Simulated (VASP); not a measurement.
These are optB88-vdW, VASP's PBE PAW potentials (set 64) (plane waves; VASP) values and carry that method's errors.

A VASP calculation is set up with these files.

File POSCAR:
```
VN
1
    0.0000000000     2.0700000000     2.0700000000
    2.0700000000     0.0000000000     2.0700000000
    2.0700000000     2.0700000000     0.0000000000
V N
1 1
Direct
  0.0000000000   0.0000000000   0.0000000000
  0.5000000000   0.5000000000   0.5000000000
```

### KPOINTS
```
Automatic mesh
0
Gamma
14 14 14
0 0 0
```

**INCAR**
```
LREAL  =  F
LASPH  =  T
NSW  =  60   # most ionic steps
PARAM2  =  0.22
ENCUT  =  520
ISMEAR  =  1   # Methfessel-Paxton
AGGAC  =  0.0
EDIFFG  =  -0.01
ALGO  =  Normal   # blocked Davidson
SIGMA  =  0.1   # width (eV)
LWAVE  =  F
LCHARG  =  F
GGA  =  BO
PREC  =  Accurate
LMAXMIX  =  4   # l cut-off of mixed one-centre charges
ISIF  =  3   # ions, shape and volume
LUSE_VDW  =  T
SYSTEM  =  VN
NELM  =  100   # most electronic steps
EDIFF  =  1E-6
IBRION  =  2
PARAM1  =  0.1833333333
```

POTCAR, in this order: V_sv N (PBE.64 set). Program: vasp_std.

What VASP printed:

**OUTCAR**
```
 ion  position               nearest neighbor table
   1  0.000  0.000  0.000-   2 2.07   2 2.07   2 2.07   2 2.07   2 2.07   2 2.07
   2  0.500  0.500  0.500-   1 2.07   1 2.07   1 2.07   1 2.07   1 2.07   1 2.07
  LATTYP: Found a face centered cubic cell.
 ALAT       =     4.1400000000
 Subroutine PRICEL returns:
 Original cell was already a primitive cell.
 Subroutine GETGRP returns: Found 48 space group operations
The static configuration has the point symmetry O_h .
The dynamic configuration has the point symmetry O_h .
 Subroutine INISYM returns: Found 48 space group operations
 Subroutine IBZKPT returns following result:
 Found    104 irreducible k-points:

 Following reciprocal coordinates:
            Coordinates               Weight
  0.000000  0.000000  0.000000      1.000000
  0.071429  0.000000  0.000000      8.000000
  0.142857  0.000000  0.000000      8.000000
  0.214286  0.000000  0.000000      8.000000
  0.285714  0.000000  0.000000      8.000000
  0.357143  0.000000  0.000000      8.000000
  0.428571  0.000000  0.000000      8.000000
  0.500000  0.000000  0.000000      4.000000
  0.071429  0.071429  0.000000      6.000000
  0.142857  0.071429  0.000000     24.000000
  0.214286  0.071429  0.000000     24.000000
  0.285714  0.071429  0.000000     24.000000
  0.357143  0.071429  0.000000     24.000000
  0.428571  0.071429  0.000000     24.000000
  0.500000  0.071429  0.000000     24.000000
 -0.428571  0.071429  0.000000     24.000000
 -0.357143  0.071429  0.000000     24.000000
 -0.285714  0.071429  0.000000     24.000000
 -0.214286  0.071429  0.000000     24.000000
 -0.142857  0.071429  0.000000     24.000000
 -0.071429  0.071429  0.000000     12.000000
  0.142857  0.142857  0.000000      6.000000
  0.214286  0.142857  0.000000     24.000000
  0.285714  0.142857  0.000000     24.000000
...
```

### OSZICAR
```
       N       E                     dE             d eps       ncg     rms          rms(c)
DAV:   1     0.151338339138E+03    0.15134E+03   -0.10047E+04  2704   0.157E+03
DAV:   2    -0.125170330883E+02   -0.16386E+03   -0.15874E+03  2904   0.425E+02
DAV:   3    -0.202827491757E+02   -0.77657E+01   -0.76597E+01  2962   0.941E+01
DAV:   4    -0.203940739860E+02   -0.11132E+00   -0.11120E+00  3044   0.111E+01
DAV:   5    -0.203953269301E+02   -0.12529E-02   -0.12529E-02  3064   0.108E+00    0.286E+01
DAV:   6    -0.162372917681E+02    0.41580E+01   -0.33529E+01  3344   0.728E+01    0.105E+01
DAV:   7    -0.150913132531E+02    0.11460E+01   -0.96317E+00  3093   0.391E+01    0.958E+00
DAV:   8    -0.149292355705E+02    0.16208E+00   -0.67766E-01  2849   0.122E+01    0.185E+00
DAV:   9    -0.149285002661E+02    0.73530E-03   -0.25765E-02  2879   0.192E+00    0.448E-01
DAV:  10    -0.149261017121E+02    0.23986E-02   -0.53858E-03  3484   0.108E+00    0.265E-01
DAV:  11    -0.149258566323E+02    0.24508E-03   -0.25083E-03  2719   0.714E-01    0.136E-01
DAV:  12    -0.149258086997E+02    0.47933E-04   -0.14028E-04  2709   0.183E-01    0.669E-02
DAV:  13    -0.149257973678E+02    0.11332E-04   -0.48964E-05  2774   0.969E-02    0.539E-03
DAV:  14    -0.149257974219E+02   -0.54110E-07   -0.85379E-07  1652   0.119E-02
   1 F= -.14925797E+02 E0= -.14925768E+02  d E =-.149258E+02
       N       E                     dE             d eps       ncg     rms          rms(c)
DAV:   1    -0.152707479232E+02   -0.34495E+00   -0.79219E+00  2709   0.442E+01    0.736E+00
DAV:   2    -0.150057057537E+02    0.26504E+00   -0.14964E+00  2709   0.197E+01    0.218E+00
DAV:   3    -0.149329821198E+02    0.72724E-01   -0.27883E-01  3087   0.643E+00    0.116E+00
DAV:   4    -0.149206621351E+02    0.12320E-01   -0.55670E-02  2884   0.349E+00    0.527E-01
DAV:   5    -0.149201707440E+02    0.49139E-03   -0.30190E-03  2709   0.805E-01    0.166E-01
DAV:   6    -0.149200028612E+02    0.16788E-03   -0.69668E-04  2869   0.297E-01    0.345E-02
DAV:   7    -0.149200016750E+02    0.11862E-05   -0.77995E-06  2839   0.393E-02    0.210E-02
DAV:   8    -0.149200002659E+02    0.14091E-05   -0.31098E-06  2509   0.151E-02    0.444E-03
DAV:   9    -0.149200002618E+02    0.41041E-08   -0.49826E-07  1352   0.112E-02
   2 F= -.14920000E+02 E0= -.14920015E+02  d E =0.579716E-02
       N       E                     dE             d eps       ncg     rms          rms(c)
DAV:   1    -0.150624658507E+02   -0.14247E+00   -0.29174E+00  2704   0.275E+01    0.444E+00
DAV:   2    -0.149831508623E+02    0.79315E-01   -0.73021E-01  2725   0.134E+01    0.167E+00
DAV:   3    -0.149337284505E+02    0.49422E-01   -0.13751E-01  3093   0.477E+00    0.635E-01
DAV:   4    -0.149305893395E+02    0.31391E-02   -0.19448E-02  2879   0.165E+00    0.250E-01
DAV:   5    -0.149303950506E+02    0.19429E-03   -0.12139E-03  2909   0.371E-01    0.125E-01
DAV:   6    -0.149302640686E+02    0.13098E-03   -0.57075E-04  2961   0.276E-01    0.412E-02
DAV:   7    -0.149302623451E+02    0.17236E-05   -0.33526E-05  2754   0.848E-02    0.681E-03
DAV:   8    -0.149302624082E+02   -0.63117E-07   -0.14113E-06  1667   0.185E-02
   3 F= -.14930262E+02 E0= -.14930252E+02  d E =-.446499E-02
```

### OUTCAR
```
------------------------ aborting loop because EDIFF is reached ----------------------------------------
  FORCE on cell =-STRESS in cart. coord.  units (eV):
  Direction    XX          YY          ZZ          XY          YZ          ZX
  --------------------------------------------------------------------------------------
  Total        0.0057130      0.0057130      0.0057130     -0.0000000     -0.0000000     -0.0000000
  in kB        0.5243173      0.5243173      0.5243173     -0.0000000     -0.0000000     -0.0000000
  external PRESSURE =       0.5243173 kB  Pullay stress =       0.0000000 kB
  volume of cell :       17.46
      direct lattice vectors                 reciprocal lattice vectors
    -0.000000000  2.058970521  2.058970521    -0.242839805  0.242839805  0.242839805
     2.058970521 -0.000000000  2.058970521     0.242839805 -0.242839805  0.242839805
     2.058970521  2.058970521  0.000000000     0.242839805  0.242839805 -0.242839805
  FREE ENERGIE OF THE ION-ELECTRON SYSTEM (eV)
  ---------------------------------------------------
  free  energy   TOTEN  =       -14.9302624082 eV

  energy  without entropy=      -14.9302315730  energy(sigma->0) =      -14.93025213

 reached required accuracy - stopping structural energy minimisation
```
(Selected blocks of OUTCAR.)

**CONTCAR**
```
VN
   1.00000000000000
    -0.0000000000000000    2.0589705206366600    2.0589705206366600
     2.0589705206366600   -0.0000000000000000    2.0589705206366600
     2.0589705206366600    2.0589705206366600    0.0000000000000000
  V               N
     1     1
Direct
     0.0000000000000000    0.0000000000000000    0.0000000000000000
     0.5000000000000000    0.5000000000000000    0.5000000000000000
```

**OUTCAR**
```
 val. band max:       11.8153008753   @ k =  -0.2857   0.3571   0.0714

 cond. band min:      11.8570930294   @ k =   0.2857   0.2143   0.0714


 Fermi energy:        11.8242448215

 k-point     1 :       0.0000    0.0000    0.0000
  band No.  band energies     occupation
      1     -53.4722      2.00000
      2     -27.2164      2.00000
      3     -27.2164      2.00000
      4     -27.2164      2.00000
      5      -6.0364      2.00000
      6       9.5999      2.00000
      7       9.5999      2.00000
      8       9.5999      2.00000
      9      10.2897      2.00000
     10      10.2897      2.00000
     11      10.2897      2.00000
     12      11.3799      2.00000
     13      11.3799      2.00000

 k-point     2 :       0.0714    0.0000    0.0000
  band No.  band energies     occupation
      1     -53.4686      2.00000
      2     -27.2415      2.00000
      3     -27.2186      2.00000
      4     -27.2186      2.00000
      5      -5.9324      2.00000
      6       8.8850      2.00000
      7       9.0268      2.00000
      8       9.0268      2.00000
      9      10.4508      2.00000
     10      10.4508      2.00000
     11      10.7264      2.00000
     12      11.9474     -0.07090
     13      11.9474     -0.07090

 k-point     3 :       0.1429    0.0000    0.0000
  band No.  band energies     occupation
      1     -53.4583      2.00000
      2     -27.3116      2.00000
      3     -27.2252      2.00000
      4     -27.2252      2.00000
      5      -5.6322      2.00000
      6       7.7077      2.00000
      7       8.1448      2.00000
      8       8.1448      2.00000
      9      10.7191      2.00000
     10      10.7191      2.00000
     11      11.1987      2.00000
     12      13.0073     -0.00000
     13      13.0073     -0.00000

 k-point     4 :       0.2143    0.0000    0.0000
  band No.  band energies     occupation
      1     -53.4434      2.00000
      2     -27.4117      2.00000
      3     -27.2346      2.00000
...
```

The compound is VN in the rock salt structure, which distorts at low temperature. This run relaxes it. Symmetry was kept, so distortions that lower it aren't found. The run is not spin-polarised, so no magnetic state was tried. VASP warned that the highest band is occupied, so more bands are needed.
